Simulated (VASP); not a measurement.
Given:

```
CELL_PARAMETERS angstrom
      4.46104     0.00000     0.00000
      0.00000     4.46104     0.00000
      0.00000     0.00000     6.23615
ATOMIC_POSITIONS crystal
  Te 0.50000 0.50000 0.00000
  Pb 0.00000 0.00000 0.00000
  Pb 0.50000 0.50000 0.50000
  S  0.00000 0.00000 0.50000
```

Method: r2SCAN meta-GGA with spin-orbit coupling, VASP's PBE PAW potentials (set 64) (plane waves; VASP). Numerical set-up: 400 eV cut-off, 5×5×3 Γ-centred mesh, Gaussian smearing of 0.050 eV, potentials Te Pb_d S.

The job: TePb₂S (space group P4/mmm), 4 atoms, r2SCAN+SOC, static run followed by bands along nine high-symmetry lines (5 k-points each), 400 eV, 5×5×3 Γ-centred mesh. Roughly how much core time does it take on a busy server core?

About 20 core-minutes (one run on a shared machine, a rough figure). It had 12 irreducible k-points on the mesh besides those on the lines, 48 bands, up to 4550 plane waves and 22 electronic steps.

The structure comes from a computed database's TePb2S entry (P4/mmm); how it stands against other phases isn't given here. It was relaxed first.
